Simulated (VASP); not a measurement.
# LiRuS2 (R-3m) in VASP: single point with PBE+U

Aim: the single point of LiRuS2 with PBE+U.

Everything below comes from runs of VASP 6.6.1. Logs are shortened: lines on timing, memory, paths and dates and some standing lists are left out, and cuts for length are marked.

## (1) Starting point

It takes space group R-3m (No. 166, trigonal). Conventional cell: a = 3.516 Å, b = 3.516 Å, c = 17.142 Å, α = 90.00°, β = 90.00°, γ = 120.00°. Around Li (site symmetry -3m) lie 6 S at 2.56 Å. Around Ru (site symmetry -3m) lie 6 S at 2.41 Å. S (site symmetry 3m) is surrounded by 3 Ru at 2.41 Å and 3 Li at 2.56 Å.

The cell was built by a generator and needn't be a form met in nature.

## (2) Single point, PBE+U, collinear spin, twin_end start

Input file INCAR:

```
SYSTEM = LiRuS2
PREC = Accurate
ENCUT = 520
EDIFF = 1E-6
ISMEAR = -1
SIGMA = 0.05
LREAL = .False.
LASPH = .True.
NELM = 150
ALGO = Normal
ISIF = 2
LWAVE = .False.
LCHARG = .False.
ISPIN = 2
MAGMOM = 0 0 0 0.86 0.86 0.86 0.02 0.02 0.02 0.02 0.02 0.02
LORBIT = 11
LMAXMIX = 4
LDAU = .True.
LDAUTYPE = 2
LDAUL = -1 2 -1
LDAUU = 0 2 0
LDAUJ = 0 0 0
LDAUPRINT = 1
GGA = PE
NBANDS = 60
KPAR = 4
```

Input file KPOINTS:

```
regular mesh
0
Gamma
  12 12 3
  0 0 0
```

Input file POSCAR:

```
LiRuS2
1.0
    1.7578972250     -3.0447673080      0.0000000000
   -3.5157944500      0.0000000000      0.0000000000
    0.0000000000      0.0000000000    -17.1420990420
Li Ru S
3 3 6
Direct
    0.6666666670      0.3333333330      0.6666666670
    0.3333333330      0.6666666670      0.3333333330
    0.0000000000      0.0000000000      0.0000000000
    0.6666666670      0.3333333330      0.1666666670
    0.3333333330      0.6666666670      0.8333333330
    0.0000000000      0.0000000000      0.5000000000
    0.6666666670      0.3333333330      0.4239567790
    0.3333333330      0.6666666670      0.0906234450
    0.0000000000      0.0000000000      0.7572901120
    0.6666666670      0.3333333330      0.9093765550
    0.3333333330      0.6666666670      0.5760432210
    0.0000000000      0.0000000000      0.2427098880
```

Potentials or basis: VASP PAW PBE potentials, release 64 (Li_sv, Ru_pv, S).

Launch:

```bash
$ cat potpaw_PBE.64/Li_sv/POTCAR potpaw_PBE.64/Ru_pv/POTCAR potpaw_PBE.64/S/POTCAR > POTCAR
$ mpirun -np 4 vasp_std > vasp.out
```

OUTCAR:

```text
SYSTEM = LiRuS2
   PREC = Accurate
   ENCUT = 520
   EDIFF = 1E-6
   ISMEAR = -1
   LREAL = .False.
   LASPH = .True.
   NELM = 150
   ISIF = 2
   ISPIN = 2
   LORBIT = 11
   GGA = PE

 ion  position               nearest neighbor table
   1  0.667  0.333  0.667-   9 2.56   9 2.56   9 2.56  11 2.56  11 2.56  11 2.56
   2  0.333  0.667  0.333-  12 2.56  12 2.56  12 2.56   7 2.56   7 2.56   7 2.56
   3  0.000  0.000  0.000-   8 2.56  10 2.56  10 2.56   8 2.56  10 2.56   8 2.56
   4  0.667  0.333  0.167-  12 2.41  12 2.41  12 2.41   8 2.41   8 2.41   8 2.41
   5  0.333  0.667  0.833-   9 2.41   9 2.41   9 2.41  10 2.41  10 2.41  10 2.41
   6  0.000  0.000  0.500-   7 2.41  11 2.41   7 2.41  11 2.41   7 2.41  11 2.41
   7  0.667  0.333  0.424-   6 2.41   6 2.41   6 2.41   2 2.56   2 2.56   2 2.56
   8  0.333  0.667  0.091-   4 2.41   4 2.41   4 2.41   3 2.56   3 2.56   3 2.56
   9  0.000  0.000  0.757-   5 2.41   5 2.41   5 2.41   1 2.56   1 2.56   1 2.56
  10  0.667  0.333  0.909-   5 2.41   5 2.41   5 2.41   3 2.56   3 2.56   3 2.56
  11  0.333  0.667  0.576-   6 2.41   6 2.41   6 2.41   1 2.56   1 2.56   1 2.56
  12  0.000  0.000  0.243-   4 2.41   4 2.41   4 2.41   2 2.56   2 2.56   2 2.56

  LATTYP: Found a hexagonal cell.
 ALAT       =     3.5157944498
 C/A-ratio  =     4.8757398325

  Lattice vectors:

 A1 = (   1.7578972250,  -3.0447673080,   0.0000000000)
 A2 = (  -3.5157944500,   0.0000000000,   0.0000000000)
 A3 = (   0.0000000000,   0.0000000000, -17.1420990420)

Analysis of symmetry for initial positions (statically):
=====================================================================
 Subroutine PRICEL returns following result:

  LATTYP: Found a trigonal (rhomboedric) cell.
 ALAT       =     6.0638637366
 COS(alpha) =     0.8319192075
[... 12 lines left out ...]
 Subroutine GETGRP returns: Found 12 space group operations
 (whereof 12 operations were pure point group operations)
 out of a pool of 24 trial point group operations.

The static configuration has the point symmetry D_3d.

Analysis of symmetry for dynamics (positions and initial velocities):
=====================================================================
 Subroutine PRICEL returns following result:

  LATTYP: Found a trigonal (rhomboedric) cell.
 ALAT       =     6.0638637366
 COS(alpha) =     0.8319192075
[... 12 lines left out ...]
 Subroutine GETGRP returns: Found 12 space group operations
 (whereof 12 operations were pure point group operations)
 out of a pool of 24 trial point group operations.

The dynamic configuration has the point symmetry D_3d.

Analysis of structural, dynamic, and magnetic symmetry:
=====================================================================
[... 280 lines left out ...]
 cond. band min:       6.7192124024   @ k =   0.3333   0.2500   0.0000
 fundamental gap:      0.0037430086
 Fermi energy:         6.7183407135

 spin component 1

 k-point     1 :       0.0000    0.0000    0.0000
  band No.  band energies     occupation
      1     -39.3381      1.00000
      2     -39.3380      1.00000
      3     -39.3380      1.00000
      4     -36.4866      1.00000
      5     -36.4865      1.00000
      6     -36.4865      1.00000
[... 2777 lines left out ...]
     54      13.1182      0.00000
     55      13.2879      0.00000

 [... further k-points ...]

 [bands above 55 left out]

------------------------ aborting loop because EDIFF is reached ----------------------------------------

  FORCE on cell =-STRESS in cart. coord.  units (eV):
  Direction    XX          YY          ZZ          XY          YZ          ZX
  --------------------------------------------------------------------------------------
  -------------------------------------------------------------------------------------
  Total        3.7061113      3.7061113      4.0526564      0.0000000     -0.0000000      0.0000000
  in kB       32.3584311     32.3584311     35.3841510      0.0000000     -0.0000000      0.0000000
  external PRESSURE =      33.3670044 kB  Pullay stress =       0.0000000 kB

 VOLUME and BASIS-vectors are now :
 -----------------------------------------------------------------------------
  energy-cutoff  :      520.00
  volume of cell :      183.50
      direct lattice vectors                 reciprocal lattice vectors
     1.757897225 -3.044767308  0.000000000     0.000000000 -0.328432323  0.000000000
    -3.515794450  0.000000000  0.000000000    -0.284430735 -0.164216162  0.000000000
     0.000000000  0.000000000-17.142099042     0.000000000  0.000000000 -0.058335913

 POSITION                                       TOTAL-FORCE (eV/Angst)
 -----------------------------------------------------------------------------------
      0.00000     -2.02984    -11.42807         0.000000     -0.000000      0.000000
     -1.75790     -1.01492     -5.71403        -0.000000      0.000000      0.000000
      0.00000      0.00000      0.00000         0.000000     -0.000000      0.000000
      0.00000     -2.02984     -2.85702         0.000000     -0.000000      0.000000
     -1.75790     -1.01492    -14.28508         0.000000      0.000000      0.000000
      0.00000      0.00000     -8.57105        -0.000000     -0.000000      0.000000
      0.00000     -2.02984     -7.26751         0.000000      0.000000     -0.045328
     -1.75790     -1.01492     -1.55348         0.000000      0.000000     -0.045328
      0.00000      0.00000    -12.98154         0.000000      0.000000     -0.045328
      0.00000     -2.02984    -15.58862        -0.000000     -0.000000      0.045328
     -1.75790     -1.01492     -9.87459        -0.000000     -0.000000      0.045328
      0.00000      0.00000     -4.16056        -0.000000     -0.000000      0.045328
 -----------------------------------------------------------------------------------
    total drift:                                0.000000     -0.000000     -0.000000

  FREE ENERGIE OF THE ION-ELECTRON SYSTEM (eV)
  ---------------------------------------------------
  free  energy   TOTEN  =       -59.1171076176 eV

  energy  without entropy=      -59.0919626370  energy(sigma->0) =      -59.10453513

 total charge

# of ion       s       p       d       tot
------------------------------------------
    1        2.012   0.042   0.000   2.054
    2        2.012   0.042   0.000   2.054
    3        2.012   0.042   0.000   2.054
    4        0.308   6.253   5.988  12.548
    5        0.308   6.253   5.988  12.548
    6        0.308   6.253   5.988  12.548
    7        1.323   2.419   0.000   3.743
    8        1.323   2.419   0.000   3.743
    9        1.323   2.419   0.000   3.743
   10        1.323   2.419   0.000   3.743
   11        1.323   2.419   0.000   3.743
   12        1.323   2.419   0.000   3.743
--------------------------------------------------
tot         14.900  33.400  17.963  66.262

 magnetization (x)

# of ion       s       p       d       tot
------------------------------------------
    1        0.001   0.000   0.000   0.001
    2        0.001   0.000   0.000   0.001
    3        0.001   0.000   0.000   0.001
    4        0.016   0.013   0.860   0.890
    5        0.016   0.013   0.860   0.890
    6        0.016   0.013   0.860   0.890
    7        0.001   0.027   0.000   0.028
    8        0.001   0.027   0.000   0.028
    9        0.001   0.027   0.000   0.028
   10        0.001   0.027   0.000   0.028
   11        0.001   0.027   0.000   0.028
   12        0.001   0.027   0.000   0.028
--------------------------------------------------
tot          0.056   0.202   2.581   2.839
```

It took 6.1 min on 4 MPI ranks of AMD EPYC 9R45 (Zen 5), shared host; peak memory 0.88 GiB.

What came out:

- Free energy: -59.1171 eV
- Largest force: 0.045 eV/Å
- Band gap on the k mesh: none (metal or under the smearing width)
- Net moment: 3.00 μB per cell
- Site moments: Li +0.00; Ru +0.89; S +0.03 μB
- Valence electrons inside the program's atomic spheres: Li 2.05; Ru 12.55; S 3.74

Forces in eV/Å, atoms in the order of the input:
```
Li   0.000  0.000  0.000
Li   0.000  0.000  0.000
Li   0.000  0.000  0.000
Ru   0.000  0.000  0.000
Ru   0.000  0.000  0.000
Ru   0.000  0.000  0.000
S    0.000  0.000 -0.045
S    0.000  0.000 -0.045
S    0.000  0.000 -0.045
S    0.000  0.000  0.045
S    0.000  0.000  0.045
S    0.000  0.000  0.045
```

Eigenvalues of the final occupation matrices:
```csv
site,spin,trace,eigenvalues
site 4 d,1,3.45,0.44 0.44 0.85 0.85 0.87
site 4 d,2,2.59,0.25 0.40 0.40 0.77 0.77
site 5 d,1,3.45,0.44 0.44 0.85 0.85 0.87
site 5 d,2,2.59,0.25 0.40 0.40 0.77 0.77
site 6 d,1,3.45,0.44 0.44 0.85 0.85 0.87
site 6 d,2,2.59,0.25 0.40 0.40 0.77 0.77
```

Caveat: the cutoff is under 1.25 times the usual one of these potentials, so pressure, stress and relaxed cells hold a basis-set (Pulay) error.
